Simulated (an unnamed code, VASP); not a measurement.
# Te2Pd (2H PdTe2 monolayer) in two plane-wave programs, part 2 of 2

One calculation is typed for both programs; each brings its own data sets. How far apart do they land? Of the first pair: The structure shown is the end of the unnamed-code relaxation below.

VASP 6.6.1 and the unnamed code.

So far: The structure; the unnamed code: relaxation, PBE; VASP: single point, PBE, cell relaxed in part, pair 1.

## 3. VASP: single point, PBE, cell relaxed in part, pair 1 (continued)

Level of this step: VASP Kohn-Sham DFT of a periodic cell, PBE, VASP PAW PBE potentials, recommended; plane waves and PAW (Pd, Te) (VASP).

Numbers of over 12 decimals in the logs are rounded to 6 here.

From OUTCAR (step 3):

```text
 ion  position               nearest neighbor table
   1  0.000  0.000  0.500-   2 2.73   3 2.73   2 2.73   3 2.73   2 2.73   3 2.73
   2  0.333  0.667  0.590-   1 2.73   1 2.73   1 2.73   3 3.00
   3  0.333  0.667  0.410-   1 2.73   1 2.73   1 2.73   2 3.00

----------------------------------------------------------------------------------------

  volume of cell :     224.1543

  direct lattice vectors                    reciprocal lattice vectors
     3.949890240  0.000000000  0.000000000     0.253171592  0.146168687  0.000000000
    -1.974945120  3.420705290  0.000000000     0.000000000  0.292337374  0.000000000
     0.000000000  0.000000000 16.590000000     0.000000000  0.000000000  0.060277275

 Following reciprocal coordinates:
            Coordinates               Weight
  0.000000  0.000000  0.000000      1.000000
  0.142857  0.000000  0.000000      6.000000
  0.285714 -0.000000  0.000000      6.000000
  0.428571  0.000000  0.000000      6.000000
  0.142857  0.142857  0.000000      6.000000
  0.285714  0.142857  0.000000     12.000000
  0.428571  0.142857  0.000000      6.000000
  0.285714  0.285714  0.000000      6.000000
   k-points           NKPTS =      8   k-points in BZ     NKDIM =      8   number of bands    NBANDS=     18
   number of dos      NEDOS =    301   number of ions     NIONS =      3
   total plane-waves  NPLWV = 113400
   dimension x,y,z NGX =    30 NGY =   30 NGZ =  126
   dimension x,y,z NGXF=    60 NGYF=   60 NGZF=  252
   ions per type =               1   2
   NGX,Y,Z   is equivalent  to a cutoff of  12.63, 12.63, 12.63 a.u.
   NGXF,Y,Z  is equivalent  to a cutoff of  25.25, 25.25, 25.25 a.u.
 SYSTEM =  unknown system
   PREC   = accura    normal or accurate (medium, high low for compatibility)
   ISTART =      0    job   : 0-new  1-cont  2-samecut
   ICHARG =      2    charge: 1-file 2-atom 10-const
   ISPIN  =      1    spin polarized calculation?
   LNONCOLLINEAR =      F non collinear calculations
[...]
POTIM  = 0.5000    time-step for ionic-motion
   TEBEG  =    0.0;   TEEND  =   0.0 temperature during run
   PSTRESS=    0.0 pullay stress
   NELECT =      22.0000    total number of electrons
   NUPDOWN=      -1.0000    fix difference up-down
   EMIN   =  10.00;   EMAX   =-10.00  energy-range for DOS
   EFERMI =   0.00;   METHOD = LEGACY
   ISMEAR =    -1;   SIGMA  =   0.05  broadening in eV -4-tet -1-fermi 0-gaus
   EFERMI_NEDOS =   21; number of points for ismear=-14 and -15
   IALGO  =     38    algorithm
   IMIX   =      4    mixing-type and parameters
     AMIX     =   0.40;   BMIX     =  1.00
     AMIX_MAG =   1.60;   BMIX_MAG =  1.00
  volume/ion in A,a.u.               =      74.72       504.22
  Fermi-wavevector in a.u.,A,eV,Ry     =   0.755150  1.427027  7.758748  0.570252
  Thomas-Fermi vector in A             =   1.852979
   LORBIT       =      0    0 simple, 1 ext, 2 COOP (PROOUT), +10 PAW based schemes
   GGA     = PE    functional components
   LHFCALC =     F    Hartree Fock is set to
   AEXX    =    0.0000 exact exchange contribution
   IVDW    =     0    specifies the selected vdW correction
   LEPSILON=     F    determine dielectric tensor
   LRPA    =     F    only Hartree local field effects (RPA)
 non-spin polarized calculation
  energy-cutoff  :      520.00
  volume of cell :      224.15
 maximum number of plane-waves:      6103
 NGX is ok and might be reduce to    30
   NGX = 15   NGY = 15   NGZ = 61

 number of electron      21.9999998 magnetization

 Free energy of the ion-electron system (eV)
  ---------------------------------------------------
  PAW double counting   =      1886.11318706    -1749.73546625
  entropy T*S    EENTRO =        -0.01628769
  ext. energy  EPLUGINS =         0.00000000
  ---------------------------------------------------
  free energy    TOTEN  =       -11.83319350 eV

  energy without entropy =      -11.81690581  energy(sigma->0) =      -11.82504966

 E-fermi :  -0.0072

 val. band max:       -0.1255826386   @ k =   0.2857   0.2857   0.0000
 cond. band min:       0.0314081371   @ k =   0.1429   0.1429   0.0000
 fundamental gap:      0.1569907757
 Fermi energy:        -0.0072415561

 k-point     1 :       0.0000    0.0000    0.0000
  band No.  band energies     occupation
      1     -13.1817      2.00000
      2     -11.3562      2.00000
      3      -5.4540      2.00000
      4      -4.3508      2.00000
      5      -4.3508      2.00000
      6      -3.8167      2.00000
      7      -3.8167      2.00000
      8      -2.3825      2.00000
      9      -0.7821      2.00000
     10       0.6492      0.00000
     11       0.6492      0.00000
     12       0.8871      0.00000
     13       0.8871      0.00000
     14       3.0468      0.00000
     15       3.5458      0.00000
     16       4.0070      0.00000
     17       4.9661      0.00000
     18       5.6988      0.00000

 k-point     2 :       0.1429    0.0000    0.0000
  band No.  band energies     occupation
      1     -13.0314      2.00000
      2     -11.2529      2.00000
      3      -5.3240      2.00000
      4      -4.4934      2.00000
      5      -4.2250      2.00000
      6      -3.9227      2.00000
      7      -3.9119      2.00000
      8      -2.5147      2.00000
      9      -0.6446      1.99999
     10      -0.3783      1.99880
     11       0.1175      0.15253
     12       0.1766      0.04935
     13       0.9189      0.00000
     14       3.5757      0.00000
     15       4.1699      0.00000
     16       4.2864      0.00000
     17       5.1540      0.00000
     18       5.8106      0.00000

 k-point     3 :       0.2857   -0.0000    0.0000
  band No.  band energies     occupation
      1     -12.6555      2.00000
      2     -10.9983      2.00000
      3      -5.2644      2.00000
      4      -4.5988      2.00000
      5      -4.1455      2.00000
      6      -4.1400      2.00000
      7      -3.8804      2.00000
      8      -2.9575      2.00000
      9      -1.5645      2.00000
     10      -1.4926      2.00000
     11      -0.7451      2.00000
     12       0.3836      0.00081
     13       0.9763      0.00000
     14       3.8119      0.00000
     15       4.3617      0.00000
     16       4.9550      0.00000
     17       5.1806      0.00000
     18       5.8971      0.00000

------------------------ aborting loop because EDIFF is reached ----------------------------------------

  FORCE on cell =-STRESS in cart. coord.  units (eV):
  Direction    XX          YY          ZZ          XY          YZ          ZX
  --------------------------------------------------------------------------------------
  augment    22.30383    22.30383    20.48276     0.00000     0.00000     0.00000
  -------------------------------------------------------------------------------------
  Total       -0.0420815     -0.0420815     -0.0137135      0.0000000     -0.0000000     -0.0000000
  in kB       -0.3007841     -0.3007841     -0.0980190      0.0000000     -0.0000000     -0.0000000
  external PRESSURE =      -0.2331957 kB  Pullay stress =       0.0000000 kB

 VOLUME and BASIS-vectors are now :
 -----------------------------------------------------------------------------
  energy-cutoff  :      520.00
  volume of cell :      224.15
      direct lattice vectors                 reciprocal lattice vectors
     3.949890240  0.000000000  0.000000000     0.253171592  0.146168687  0.000000000
    -1.974945120  3.420705290  0.000000000     0.000000000  0.292337374  0.000000000
     0.000000000  0.000000000 16.590000000     0.000000000  0.000000000  0.060277275

 POSITION                                       TOTAL-FORCE (eV/Angst)
 -----------------------------------------------------------------------------------
      0.00000      0.00000      8.29500         0.000000      0.000000      0.000000
     -0.00000      2.28047      9.79258         0.000000      0.000000     -0.001285
     -0.00000      2.28047      6.79742        -0.000000      0.000000      0.001285
 -----------------------------------------------------------------------------------
    total drift:                                0.000000     -0.000000     -0.000000

  FREE ENERGIE OF THE ION-ELECTRON SYSTEM (eV)
  ---------------------------------------------------
  free  energy   TOTEN  =       -11.8331934989 eV

  energy  without entropy=      -11.8169058118  energy(sigma->0) =      -11.82504966

[... 5 further parts left out ...]
```

## 4. Differences

Known differences besides the potentials themselves: the data sets hold 50 valence electrons in the unnamed code (on its default PAW (the set named soft_2) files) and 22 in VASP; the cutoff is 420 eV in the unnamed code and 520 eV in VASP; the unnamed code's pressure holds a Pulay correction, VASP's none. Total energies have different zeros and are not compared.

The two programs side by side:

```
      quantity  unnamed  VASP  difference
pressure (GPa)    0.01  -0.02       +0.03
```

The largest component of a force difference here is 7 meV/Å. Where the cell holds vacuum, a pressure given here is an average over it and none of the material.

## 5. The unnamed code: relaxation, PBE

The two programs are compared at the cell with which this relaxation starts, whose forces are those of its first step.

The structure compared here is the start of the unnamed-code relaxation; VASP solves that cell, so the two are compared at the walk's first step.

This is the run of step 2 again, met here at its other cell.

## 6. VASP: single point, PBE, start cell, pair 2

The same cell, functional, mesh and smearing now go to VASP, with its own data sets.

The input, INCAR:

```
ALGO = Normal
EDIFF = 1E-6
ENCUT = 520
GGA = PE
ISIF = 2
ISMEAR = -1
LASPH = True
LCHARG = False
LREAL = False
LWAVE = False
NBANDS = 18
NELM = 60
PREC = Accurate
SIGMA = 0.05
```

The input, POSCAR:

```
Te2Pd
1.0
    4.0700546071      0.0000000000      0.0000000000
   -2.0350273036      3.5247706846      0.0000000000
    0.0000000000      0.0000000000     16.5900000000
Pd Te
1 2
Direct
    0.0000000000      0.0000000000      0.5000000000
    0.3333333333      0.6666666667      0.5856679133
    0.3333333333      0.6666666667      0.4143320867
```

The input, KPOINTS:

```
k-points
0
Gamma
  7 7 1
```

Potentials, in the order of the species: Pd and Te (PBE family, release 64).

Run with:

```bash
$ mpirun -np 1 vasp_std > vasp.out
```

The log of the run:

```text
[... set-up lines as in an earlier step ...]
 entering main loop
N       E                     dE             d eps       ncg     rms          rms(c)
DAV:   1     0.135280431986E+03    0.13528E+03   -0.73976E+03   288   0.897E+02
DAV:   2    -0.222548835690E+01   -0.13751E+03   -0.13147E+03   390   0.169E+02
DAV:   3    -0.118353925625E+02   -0.96099E+01   -0.95389E+01   362   0.500E+01
DAV:   4    -0.120635248368E+02   -0.22813E+00   -0.22808E+00   434   0.765E+00
[...]
DAV:  19    -0.118222776205E+02   -0.83413E-05   -0.57377E-07   272   0.403E-03    0.345E-03
DAV:  20    -0.118222786214E+02   -0.10009E-05   -0.42284E-08   272   0.167E-03    0.176E-03
DAV:  21    -0.118222794073E+02   -0.78594E-06   -0.43812E-08   254   0.741E-04
   1 F= -.11822279E+02 E0= -.11813470E+02  d E =-.176193E-01
```

From OUTCAR (step 6):

```text
 POSITION                                       TOTAL-FORCE (eV/Angst)
 -----------------------------------------------------------------------------------
      0.00000      0.00000      8.29500        -0.000000      0.000000      0.000000
     -0.00000      2.34985      9.71623         0.000000      0.000000      0.071383
     -0.00000      2.34985      6.87377         0.000000      0.000000     -0.071383
 -----------------------------------------------------------------------------------
    total drift:                                0.000000     -0.000000     -0.000000

  FREE ENERGIE OF THE ION-ELECTRON SYSTEM (eV)
  ---------------------------------------------------
  free  energy   TOTEN  =       -11.8222794073 eV

  energy  without entropy=      -11.8046601320  energy(sigma->0) =      -11.81346977

[... 1 further part left out ...]
[key lines of the parts left out:]
E-fermi :  -0.0568
```

## 7. Comparison

What differs besides the data sets and the points named for the pairs above, as far as they apply: the data sets hold 50 valence electrons in the unnamed code (on its default PAW (the set named soft_2) files) and 22 in VASP. Total energies have different zeros and are not compared.

Forces (eV/Å; atoms numbered as in POSCAR):

```
atom       unnamed x, y, z          VASP x, y, z
 Pd1   0.000, 0.000, 0.000   0.000, 0.000, 0.000
 Te2   0.000, 0.000, 0.071   0.000, 0.000, 0.071
 Te3  0.000, 0.000, -0.071  0.000, 0.000, -0.071
```

The forces differ by 0.2 meV/Å r.m.s., which is 0.6 % of the r.m.s. force of 0.034 eV/Å (both taken over all components). Where the cell holds vacuum, a pressure given here is an average over it and none of the material.

## 8. Outcome

| Property | Result |
| --- | --- |
| difference in pressure (single point, PBE, cell relaxed in part, pair 1) | 0.030 GPa |
| r.m.s. force difference (single point, PBE, start cell, pair 2) | 0.2 meV/Å |

The difference in pressure is 0.030 GPa (single point, PBE, cell relaxed in part, pair 1), within the 1 GPa picked in this series as the mark of a large difference. The data sets hold unlike numbers of valence electrons (50 in the unnamed code and 22 in VASP), so part of the differences may come from the potentials. Such differences can come from data sets, numerical settings and the points named under the comparisons, not from the functional's error against experiment.

[Lines on the potential files, build, host, timing and source positions are cut from VASP's logs without a mark.]

[Logs are printed without paths, hosts, clocks, repeated set-up lines and the standing remarks that a program may print on its own settings, such as how far it seeks lower states.]

[Hosts, paths, dates, database ids (printed as entryN), source tags and the programs' standing remarks are cut or masked in the printed files.]

[VASP runs that did not converge can be left out without a line of their own.]
